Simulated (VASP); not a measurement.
Level of theory: PBE GGA, VASP's PBE PAW potentials (set 64) (plane waves; VASP).

A VASP calculation is set up with these files.

### KPOINTS
```
kpoints
0
G
 16 16 16
0 0 0
```

### POSCAR
```
Ir
1
    0.0000000000     1.9361131713     1.9361131713
    1.9748354347     0.0000000000     1.9361131713
    1.9748354347     1.9361131713     0.0000000000
Ir
1
Direct
  0.0000000000   0.0000000000   0.0000000000
```

### INCAR
```
ALGO  =  Normal
EDIFF  =  1E-7
ENCUT  =  480
GGA  =  PE
ISIF  =  2
ISMEAR  =  1
LASPH  =  .TRUE.
LCHARG  =  .FALSE.
LMAXMIX  =  6
LREAL  =  .FALSE.
LWAVE  =  .FALSE.
NELM  =  100
PREC  =  Accurate
SIGMA  =  0.1
SYSTEM  =  Ir
```

POTCAR, in this order: Ir (PBE.64 set). Program: vasp_std.

The resulting files:

OSZICAR:
```
       N       E                     dE             d eps       ncg     rms          rms(c)
DAV:   1     0.413935393080E+02    0.41394E+02   -0.42137E+03  5688   0.948E+02
DAV:   2    -0.877563255316E+01   -0.50169E+02   -0.48516E+02  5608   0.202E+02
DAV:   3    -0.939872329191E+01   -0.62309E+00   -0.61995E+00  8240   0.303E+01
DAV:   4    -0.940221031429E+01   -0.34870E-02   -0.34862E-02  7088   0.165E+00
DAV:   5    -0.940223639189E+01   -0.26078E-04   -0.26078E-04  8584   0.909E-02    0.135E+01
DAV:   6    -0.891716195701E+01    0.48507E+00   -0.10968E+00  6520   0.145E+01    0.543E+00
DAV:   7    -0.883728117303E+01    0.79881E-01   -0.29766E-01  7432   0.702E+00    0.158E+00
DAV:   8    -0.883172565567E+01    0.55555E-02   -0.21263E-03  6216   0.706E-01    0.394E-01
DAV:   9    -0.883125955609E+01    0.46610E-03   -0.51738E-04  7520   0.371E-01    0.135E-02
DAV:  10    -0.883126631912E+01   -0.67630E-05   -0.38095E-06  7616   0.188E-02    0.253E-03
DAV:  11    -0.883126645655E+01   -0.13743E-06   -0.61505E-08  6896   0.274E-03    0.657E-04
DAV:  12    -0.883126636207E+01    0.94478E-07   -0.63518E-09  3592   0.104E-03
   1 F= -.88312664E+01 E0= -.88311783E+01  d E =-.264318E-03
```

File OUTCAR:
```
------------------------ aborting loop because EDIFF is reached ----------------------------------------
  FORCE on cell =-STRESS in cart. coord.  units (eV):
  Direction    XX          YY          ZZ          XY          YZ          ZX
  --------------------------------------------------------------------------------------
  Total       -0.9782102     -0.3799261     -0.3799261      0.0000000      0.0000000     -0.0000000
  in kB     -105.8571998    -41.1137694    -41.1137694      0.0000000      0.0000000     -0.0000000
  external PRESSURE =     -62.6949129 kB  Pullay stress =       0.0000000 kB
  volume of cell :       14.81
      direct lattice vectors                 reciprocal lattice vectors
     0.000000000  1.936113171  1.936113171    -0.253185653  0.258249367  0.258249367
     1.974835435  0.000000000  1.936113171     0.253185653 -0.258249367  0.258249367
     1.974835435  1.936113171  0.000000000     0.253185653  0.258249367 -0.258249367
 POSITION                                       TOTAL-FORCE (eV/Angst)
 -----------------------------------------------------------------------------------
      0.00000      0.00000      0.00000         0.000000     -0.000000      0.000000
 -----------------------------------------------------------------------------------
    total drift:                               -0.000000     -0.000000     -0.000000
  FREE ENERGIE OF THE ION-ELECTRON SYSTEM (eV)
  ---------------------------------------------------
  free  energy   TOTEN  =        -8.8312663621 eV

  energy  without entropy=       -8.8310020440  energy(sigma->0) =       -8.83117826
```
(Selected blocks of OUTCAR.)

The compound is Ir in the fcc structure. This cell was strained or had an atom moved on purpose.
